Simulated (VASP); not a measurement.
Computed with LDA (Ceperley-Alder, Perdew-Zunger), VASP's LDA PAW potentials (set 64) (plane waves; VASP).

Input for VASP

File KPOINTS:
```
Automatic
0
gamma
6 6 4
```

File POSCAR:
```
Si
1
    3.9050801881     0.0000000000     0.0000000000
    0.0000000000     3.8285099883     0.0000000000
    0.0000000000     0.0000000000     5.3420650274
Si
4
Direct
  0.0000000000   0.0000000000   0.0013542318
  0.5000000000   0.0000000000   0.2486457682
  0.5000000000   0.5000000000   0.5013542318
  0.0000000000   0.5000000000   0.7486457682
```

**INCAR**
```
! general
SYSTEM              = Si
PREC                = Accurate
ENCUT               = 500
LREAL               = .FALSE.
LASPH               = .TRUE.

! electronic loop
EDIFF               = 1E-6
NELM                = 100
ALGO                = Normal

! smearing
ISMEAR              = 0
SIGMA               = 0.05

! ions
IBRION              = 2
NSW                 = 30
ISIF                = 3
EDIFFG              = -0.01

! output
LWAVE               = .FALSE.
LCHARG              = .FALSE.

! other
LATTICE_CONSTRAINTS = .FALSE. .FALSE. .TRUE.
```

POTCAR, in this order: Si (LDA.64 set). Program: vasp_std.

Output of the run:

File OUTCAR:
```
 ion  position               nearest neighbor table
   1  0.000  0.000  0.001-   4 2.34   4 2.34   2 2.36   2 2.36
   2  0.500  0.000  0.249-   3 2.34   3 2.34   1 2.36   1 2.36
   3  0.500  0.500  0.501-   2 2.34   2 2.34   4 2.36   4 2.36
   4  0.000  0.500  0.749-   1 2.34   1 2.34   3 2.36   3 2.36
  LATTYP: Found a simple orthorhombic cell.
 ALAT       =     3.8285099883
 B/A-ratio  =     1.0200000000
 C/A-ratio  =     1.3953378844
 Subroutine PRICEL returns following result:
  LATTYP: Found a body centered orthorhombic cell.
 ALAT       =     3.8285099883
 B/A-ratio  =     1.0200000000
 C/A-ratio  =     1.3953378844
 Subroutine GETGRP returns: Found  8 space group operations
The static configuration has the point symmetry C_2v.
 The point group associated with its full space group is D_2h.
The dynamic configuration has the point symmetry C_2v.
 Subroutine INISYM returns: Found  8 space group operations
 Subroutine IBZKPT returns following result:
 Found     48 irreducible k-points:

 Following reciprocal coordinates:
            Coordinates               Weight
  0.000000  0.000000  0.000000      1.000000
...
```

OSZICAR:
```
       N       E                     dE             d eps       ncg     rms          rms(c)
DAV:   1     0.290044616818E+02    0.29004E+02   -0.59506E+03  1152   0.103E+03
DAV:   2    -0.218739724467E+02   -0.50878E+02   -0.46281E+02  1548   0.142E+02
DAV:   3    -0.242883577040E+02   -0.24144E+01   -0.23761E+01  1480   0.302E+01
DAV:   4    -0.243332358549E+02   -0.44878E-01   -0.44794E-01  1384   0.507E+00
DAV:   5    -0.243345290898E+02   -0.12932E-02   -0.12927E-02  1476   0.732E-01    0.711E+00
DAV:   6    -0.239696881234E+02    0.36484E+00   -0.18596E-01  1288   0.236E+00    0.428E+00
DAV:   7    -0.238039729036E+02    0.16572E+00   -0.35861E-01  1292   0.329E+00    0.310E-01
DAV:   8    -0.238042189034E+02   -0.24600E-03   -0.22514E-02  1380   0.102E+00    0.966E-02
DAV:   9    -0.238041312835E+02    0.87620E-04   -0.83158E-04  1356   0.187E-01    0.816E-02
DAV:  10    -0.238041569455E+02   -0.25662E-04   -0.59394E-05  1392   0.543E-02    0.296E-02
DAV:  11    -0.238041562347E+02    0.71079E-06   -0.29469E-06  1256   0.127E-02
   1 F= -.23804156E+02 E0= -.23804155E+02  d E =-.238042E+02
```

OUTCAR:
```
------------------------ aborting loop because EDIFF is reached ----------------------------------------
  FORCE on cell =-STRESS in cart. coord.  units (eV):
  Direction    XX          YY          ZZ          XY          YZ          ZX
  --------------------------------------------------------------------------------------
  Total       -1.6383081     -0.1726378      0.0245731      0.0000000      0.0000000      0.0000000
  in kB      -32.8652735     -3.4632001      0.4929482      0.0000000      0.0000000      0.0000000
  external PRESSURE =     -11.9451751 kB  Pullay stress =       0.0000000 kB
  volume of cell :       79.87
      direct lattice vectors                 reciprocal lattice vectors
     3.905080188  0.000000000  0.000000000     0.256076688  0.000000000  0.000000000
     0.000000000  3.828509988  0.000000000     0.000000000  0.261198222  0.000000000
     0.000000000  0.000000000  5.342065027     0.000000000  0.000000000  0.187193528
 POSITION                                       TOTAL-FORCE (eV/Angst)
 -----------------------------------------------------------------------------------
      0.00000      0.00000      0.00723        -0.000000      0.000000     -0.001460
      1.95254      0.00000      1.32828         0.000000     -0.000000      0.001460
      1.95254      1.91425      2.67827        -0.000000      0.000000     -0.001460
      0.00000      1.91425      3.99931         0.000000      0.000000      0.001460
 -----------------------------------------------------------------------------------
    total drift:                               -0.000000      0.000000      0.000000
  FREE ENERGIE OF THE ION-ELECTRON SYSTEM (eV)
  ---------------------------------------------------
  free  energy   TOTEN  =       -23.8041562347 eV

  energy  without entropy=      -23.8041537832  energy(sigma->0) =      -23.80415501

 reached required accuracy - stopping structural energy minimisation
```
(Selected blocks of OUTCAR.)

The compound is Si in the diamond structure. This cell is a film held at an in-plane strain of +2 % and +0 %.
